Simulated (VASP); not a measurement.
# GdSBr in VASP: further runs, part 2 of 2

VASP 6.6.1.

### Step 3. Single point, PBE+D3(BJ)+U, collinear spin, typed start

The input, INCAR:

```
PREC = Accurate
ENCUT = 520
EDIFF = 1E-6
ISMEAR = 0
SIGMA = 0.02
LREAL = F
LASPH = T
NELM = 150
ALGO = Normal
ISIF = 2
LWAVE = F
LCHARG = F
ISPIN = 2
MAGMOM = 7.66 0 0
LORBIT = 11
LMAXMIX = 6
LDAU = T
LDAUTYPE = 2
LDAUL = 3 -1 -1
LDAUU = 6 0 0
LDAUJ = 0 0 0
LDAUPRINT = 1
LDIPOL = T
IDIPOL = 3
DIPOL = 0.5 0.5 0.500
GGA = PE
IVDW = 12
NBANDS = 26
```

The input, KPOINTS:

```
Automatic mesh
0
Gamma
  6 6 1
```

The input, POSCAR:

```
GdSBr
1.0
    4.0989037831      0.0000000000      0.0000000000
   -2.0494518916      3.5497548038      0.0000000000
    0.0000000000      0.0000000000     32.0000000000
Gd S Br
1 1 1
Direct
    0.0000000000      0.0000000000      0.5068006196
    0.3333333333      0.6666666667      0.5445140126
    0.6666666667      0.3333333333      0.4486853677
```

Potentials or basis: VASP PAW PBE potentials, release 64 (Gd, S, Br).

Command:

```sh
$ cat potpaw_PBE.64/Gd/POTCAR potpaw_PBE.64/S/POTCAR potpaw_PBE.64/Br/POTCAR > POTCAR
$ mpirun -np 1 vasp_std > vasp.out
```

OUTCAR:

```text
PREC = Accurate
   ENCUT = 520
   EDIFF = 1E-6
   ISMEAR = 0
   LREAL = F
   LASPH = T
   NELM = 150
   ISIF = 2
   ISPIN = 2
   LORBIT = 11
   GGA = PE
   IVDW = 12
 IVDW          = 12

 ion  position               nearest neighbor table
   1  0.000  0.000  0.507-   2 2.66   2 2.66   2 2.66   3 3.01   3 3.01   3 3.01
   2  0.333  0.667  0.545-   1 2.66   1 2.66   1 2.66
   3  0.667  0.333  0.449-   1 3.01   1 3.01   1 3.01

  LATTYP: Found a hexagonal cell.
 ALAT       =     4.0989037831
 C/A-ratio  =     7.8069653969

  Lattice vectors:

 A1 = (   4.0989037831,   0.0000000000,   0.0000000000)
 A2 = (  -2.0494518916,   3.5497548038,   0.0000000000)
 A3 = (   0.0000000000,   0.0000000000,  32.0000000000)

Analysis of symmetry for initial positions (statically):
=====================================================================
 Subroutine PRICEL returns:
 Original cell was already a primitive cell.

 Routine SETGRP: Setting up the symmetry group for a
 hexagonal supercell.

 Subroutine GETGRP returns: Found  6 space group operations
 (whereof  6 operations were pure point group operations)
 out of a pool of 24 trial point group operations.

The static configuration has the point symmetry C_3v.

Analysis of symmetry for dynamics (positions and initial velocities):
=====================================================================
 Subroutine PRICEL returns:
 Original cell was already a primitive cell.

 Routine SETGRP: Setting up the symmetry group for a
 hexagonal supercell.

 Subroutine GETGRP returns: Found  6 space group operations
 (whereof  6 operations were pure point group operations)
 out of a pool of 24 trial point group operations.

The dynamic configuration has the point symmetry C_3v.

Analysis of structural, dynamic, and magnetic symmetry:
=====================================================================
 Subroutine PRICEL returns:
 Original cell was already a primitive cell.

 Routine SETGRP: Setting up the symmetry group for a
 hexagonal supercell.

 Subroutine GETGRP returns: Found  6 space group operations
 (whereof  6 operations were pure point group operations)
 out of a pool of 24 trial point group operations.

The overall configuration has the point symmetry C_3v.

 Subroutine INISYM returns: Found  6 space group operations
[... 153 lines left out ...]
  o =  0.0078  v =  0.0000  0.0000  0.0000  0.0000  0.0000  0.0000  0.0000  0.0000  0.4373 -0.3260  0.0000 -0.1738  0.8199  0.0000      0.0000  0.0000  0.0000  0.0000  0.0000  0.0000  0.0000  0.0000  0.0000  0.0000  0.0000  0.0000  0.0000  0.0000
  o =  0.0078  v =  0.0000  0.0000  0.0000  0.0000  0.0000  0.0000  0.0000  0.0000 -0.8199 -0.1738  0.0000  0.3260  0.4373 -0.0000      0.0000  0.0000  0.0000  0.0000  0.0000  0.0000  0.0000  0.0000  0.0000  0.0000  0.0000  0.0000  0.0000  0.0000
  o =  0.0111  v =  0.0000  0.0000  0.0000  0.0000  0.0000  0.0000  0.0000 -0.7972 -0.0000  0.0000 -0.6038 -0.0000  0.0000  0.0000      0.0000  0.0000  0.0000  0.0000  0.0000  0.0000  0.0000  0.0000  0.0000  0.0000  0.0000  0.0000  0.0000  0.0000
  o =  0.9908  v = -0.6350 -0.0000 -0.0000  0.7725  0.0000  0.0000  0.0000  0.0000  0.0000  0.0000  0.0000  0.0000  0.0000  0.0000      0.0000  0.0000  0.0000  0.0000  0.0000  0.0000  0.0000  0.0000  0.0000  0.0000  0.0000  0.0000  0.0000  0.0000
  o =  0.9912  v = -0.0000 -0.1704 -0.8213 -0.0000 -0.4439 -0.3153 -0.0000  0.0000  0.0000  0.0000  0.0000  0.0000  0.0000  0.0000      0.0000  0.0000  0.0000  0.0000  0.0000  0.0000  0.0000  0.0000  0.0000  0.0000  0.0000  0.0000  0.0000  0.0000
  o =  0.9912  v = -0.0000  0.3153 -0.4439 -0.0000  0.8213 -0.1704  0.0000  0.0000  0.0000  0.0000  0.0000  0.0000  0.0000  0.0000      0.0000  0.0000  0.0000  0.0000  0.0000  0.0000  0.0000  0.0000  0.0000  0.0000  0.0000  0.0000  0.0000  0.0000
  o =  0.9914  v = -0.0000  0.0000  0.0000  0.0000  0.0000  0.0000 -1.0000  0.0000  0.0000  0.0000  0.0000  0.0000  0.0000  0.0000      0.0000  0.0000  0.0000  0.0000  0.0000  0.0000  0.0000  0.0000  0.0000  0.0000  0.0000  0.0000  0.0000  0.0000
  o =  0.9926  v = -0.0000 -0.4439  0.3153 -0.0000  0.1704 -0.8212 -0.0000  0.0000  0.0000  0.0000  0.0000  0.0000  0.0000  0.0000      0.0000  0.0000  0.0000  0.0000  0.0000  0.0000  0.0000  0.0000  0.0000  0.0000  0.0000  0.0000  0.0000  0.0000
  o =  0.9926  v = -0.0000  0.8212  0.1704 -0.0000 -0.3153 -0.4439  0.0000  0.0000  0.0000  0.0000  0.0000  0.0000  0.0000  0.0000      0.0000  0.0000  0.0000  0.0000  0.0000  0.0000  0.0000  0.0000  0.0000  0.0000  0.0000  0.0000  0.0000  0.0000
  o =  0.9933  v = -0.7725 -0.0000  0.0000 -0.6350 -0.0000  0.0000  0.0000  0.0000  0.0000  0.0000  0.0000  0.0000  0.0000  0.0000      0.0000  0.0000  0.0000  0.0000  0.0000  0.0000  0.0000  0.0000  0.0000  0.0000  0.0000  0.0000  0.0000  0.0000

 number of electron      30.9999990 magnetization       7.0000024

 dipolmoment           0.000000      0.000000      0.055701 electrons x Angstroem

 Free energy of the ion-electron system (eV)
  ---------------------------------------------------
  ext. energy  EPLUGINS =         0.00000000
  ---------------------------------------------------
  free energy    TOTEN  =       -22.93996153 eV

  energy without entropy =      -22.93996153  energy(sigma->0) =      -22.93996153

 E-fermi :  -5.4253     XC(G=0):  -1.9724

 val. band max:       -5.6668027501   @ k =   0.1667   0.1667   0.0000
 cond. band min:      -2.1420368892   @ k =   0.3333   0.0000   0.0000
 fundamental gap:      3.5247658609
 Fermi energy:        -5.4252597312

 spin component 1

 k-point     1 :       0.0000    0.0000    0.0000
  band No.  band energies     occupation
      1     -49.2827      1.00000
      2     -26.7138      1.00000
      3     -26.5367      1.00000
      4     -26.5367      1.00000
      5     -19.2521      1.00000
      6     -15.7582      1.00000
[... 192 lines left out ...]
     25       2.8081      0.00000
     26       3.3608      0.00000
 Fermi energy:        -5.4252597312

 spin component 2

 k-point     1 :       0.0000    0.0000    0.0000
  band No.  band energies     occupation
      1     -46.1362      1.00000
      2     -24.5699      1.00000
      3     -24.3184      1.00000
      4     -24.3184      1.00000
      5     -19.2310      1.00000
      6     -15.6960      1.00000
[... 192 lines left out ...]
     25       3.1770      0.00000
     26       3.5284      0.00000

------------------------ aborting loop because EDIFF is reached ----------------------------------------

 vacuum level on the upper side and lower side of the slab       (xc-potential included)         0.221        -0.461

 Edisp (eV)   -0.62929

 E8    (eV) :    -0.2966

  FORCE on cell =-STRESS in cart. coord.  units (eV):
  Direction    XX          YY          ZZ          XY          YZ          ZX
  --------------------------------------------------------------------------------------
  -------------------------------------------------------------------------------------
  Total       0.04977     0.04977     0.00499    -0.00000     0.00000     0.00000
  in kB       0.17128     0.17128     0.01718    -0.00000     0.00000     0.00000
  external pressure =        0.12 kB  Pullay stress =        0.00 kB

 VOLUME and BASIS-vectors are now :
 -----------------------------------------------------------------------------
  energy-cutoff  :      520.00
  volume of cell :      465.60
      direct lattice vectors                 reciprocal lattice vectors
     4.098903783  0.000000000  0.000000000     0.243967669  0.140854799  0.000000000
    -2.049451892  3.549754804  0.000000000     0.000000000  0.281709598  0.000000000
     0.000000000  0.000000000 32.000000000     0.000000000  0.000000000  0.031250000

 POSITION                                       TOTAL-FORCE (eV/Angst)
 -----------------------------------------------------------------------------------
      0.00000      0.00000     16.21762        -0.000000      0.000000     -0.005509
     -0.00000      2.36650     17.42445        -0.000000      0.000000      0.014393
      2.04945      1.18325     14.35793         0.000000     -0.000000     -0.008884
 -----------------------------------------------------------------------------------
    total drift:                               -0.000000     -0.000000      0.003822

  FREE ENERGIE OF THE ION-ELECTRON SYSTEM (eV)
  ---------------------------------------------------
  free  energy   TOTEN  =       -23.5692509559 eV

  energy  without entropy=      -23.5692509559  energy(sigma->0) =      -23.56925096

 vacuum level on the upper side and lower side of the slab         1.675         0.982

 total charge

# of ion       s       p       d       f       tot
--------------------------------------------------
    1        2.032   5.636   0.486   6.973  15.128
    2        1.333   2.455   0.000   0.000   3.787
    3        1.608   3.275   0.010   0.000   4.893
--------------------------------------------------
tot          4.973  11.365   0.497   6.973  23.808

 magnetization (x)

# of ion       s       p       d       f       tot
--------------------------------------------------
    1       -0.005  -0.088   0.053   6.901   6.861
    2       -0.004  -0.045   0.000   0.000  -0.048
    3       -0.001  -0.019   0.001   0.000  -0.020
--------------------------------------------------
tot         -0.010  -0.152   0.053   6.901   6.793
```

It took 10 min on 1 thread of Intel Xeon Platinum 8559C (Emerald Rapids), shared host; peak memory 0.77 GiB.

Results:

* Free energy: -23.5693 eV
* Largest force: 0.014 eV/Å
* Band gap on the k mesh: 3.52 eV, indirect (least direct gap 3.61 eV)
* Net moment: 7.00 μB per cell
* Site moments: Gd +6.86; S -0.05; Br -0.02 μB
* Valence electrons inside the program's atomic spheres: Gd 15.13; S 3.79; Br 4.89
* Dispersion energy per atom: -0.210 eV

Forces on the atoms (eV/Å):
```
Gd   0.000  0.000 -0.006
S    0.000  0.000  0.014
Br   0.000  0.000 -0.009
```

Levels at points of the mesh, in eV from the valence-band top:
Spin up:
| k point | band 16 | band 17 | band 18 | band 19 | band 20 | band 21 | band 22 | band 23 |
| --- | --- | --- | --- | --- | --- | --- | --- | --- |
| (0.00, 0.00, 0.00) | -1.58 | -0.27 | -0.09 | -0.09 | 3.92 | 3.92 | 4.27 | 5.44 |
| (0.50, 0.00, 0.00) | -1.55 | -0.90 | -0.27 | -0.15 | 3.54 | 5.17 | 5.44 | 5.89 |
Spin down:
| k point | band 9 | band 10 | band 11 | band 12 | band 13 | band 14 | band 15 | band 16 |
| --- | --- | --- | --- | --- | --- | --- | --- | --- |
| (0.00, 0.00, 0.00) | -1.48 | -0.35 | -0.16 | -0.16 | 4.59 | 4.59 | 4.64 | 4.86 |
| (0.50, 0.00, 0.00) | -1.51 | -0.87 | -0.22 | -0.10 | 3.93 | 4.89 | 4.95 | 4.99 |

Eigenvalues of the final occupation matrices:
| site | spin | trace | eigenvalues |
| --- | --- | --- | --- |
| site 1 f | 1 | 6.94 | 0.99 0.99 0.99 0.99 0.99 0.99 0.99 |
| site 1 f | 2 | 0.04 | 0.00 0.00 0.00 0.00 0.01 0.01 0.01 |

Caveat: spin-orbit coupling is left out, which moves the levels of the heavy elements. The state reached can hang on the start; a lower one may exist.

### Step 4. Single point, PBE+D3(BJ)+U, collinear spin, typed start (strain along x +0.020, atoms relaxed)

The input, INCAR:

```
SYSTEM = GdSBr
PREC = Accurate
ENCUT = 520
EDIFF = 1E-6
ISMEAR = 0
SIGMA = 0.02
LREAL = .False.
LASPH = .True.
NELM = 150
ALGO = Normal
ISIF = 2
LWAVE = .False.
LCHARG = .False.
ISPIN = 2
MAGMOM = 7.66 0 0
LORBIT = 11
LMAXMIX = 6
LDAU = .True.
LDAUTYPE = 2
LDAUL = 3 -1 -1
LDAUU = 6 0 0
LDAUJ = 0 0 0
LDAUPRINT = 1
LDIPOL = .True.
IDIPOL = 3
DIPOL = 0.5 0.5 0.500
GGA = PE
IVDW = 12
NBANDS = 26
```

The input, KPOINTS:

```
Automatic mesh
0
Gamma
  6 6 1
  0 0 0
```

The input, POSCAR:

```
GdSBr
1.0
    4.1808818587      0.0000000000      0.0000000000
   -2.0904409294      3.5497548038      0.0000000000
    0.0000000000      0.0000000000     32.0000000000
Gd S Br
1 1 1
Direct
   -0.0006491127     -0.0012982254      0.5069354636
    0.3351700025      0.6703400050      0.5437524235
    0.6654791102      0.3309582204      0.4493121128
```

Command:

```sh
$ cat potpaw_PBE.64/Gd/POTCAR potpaw_PBE.64/S/POTCAR potpaw_PBE.64/Br/POTCAR > POTCAR
$ mpirun -np 1 vasp_std > vasp.out
```

Run time: 14 min. Hardware: 1 thread of Intel Xeon Platinum 8559C (Emerald Rapids), shared host; peak memory 0.93 GiB.

Results (log left out):

* Free energy: -23.5634 eV
* Largest force: 0.019 eV/Å
* Band gap on the k mesh: 3.51 eV, indirect (least direct gap 3.59 eV)
* Net moment: 7.00 μB per cell
* Site moments: Gd +6.86; S -0.05; Br -0.02 μB
* Valence electrons inside the program's atomic spheres: Gd 15.12; S 3.79; Br 4.89
* Dispersion energy per atom: -0.206 eV

Forces on the atoms (eV/Å):
```
Gd   0.000 -0.005 -0.009
S    0.000  0.004  0.018
Br   0.000  0.001 -0.009
```

Levels at points of the mesh, in eV from the valence-band top:
Spin up:
```csv
k point,band 16,band 17,band 18,band 19,band 20,band 21,band 22,band 23
"(0.00, 0.00, 0.00)",-1.61,-0.26,-0.18,-0.12,3.79,3.92,4.19,5.44
"(0.50, 0.00, 0.00)",-1.55,-0.89,-0.30,-0.15,3.55,4.95,5.31,5.80
"(0.00, 0.50, 0.00)",-1.63,-0.88,-0.38,-0.15,3.59,5.02,5.32,5.85
```
Spin down:
```tsv
k point	band 9	band 10	band 11	band 12	band 13	band 14	band 15	band 16
(0.00, 0.00, 0.00)	-1.52	-0.33	-0.24	-0.18	4.45	4.56	4.60	4.79
(0.50, 0.00, 0.00)	-1.51	-0.87	-0.25	-0.11	3.94	4.82	4.87	4.90
(0.00, 0.50, 0.00)	-1.59	-0.85	-0.32	-0.11	3.98	4.82	4.86	4.91
```

Eigenvalues of the final occupation matrices:
```
    site  spin  trace                         eigenvalues
site 1 f     1   6.94  0.99 0.99 0.99 0.99 0.99 0.99 0.99
site 1 f     2   0.04  0.00 0.00 0.00 0.00 0.01 0.01 0.01
```

Caveat: spin-orbit coupling is left out, which moves the levels of the heavy elements. The state reached can hang on the start; a lower one may exist.
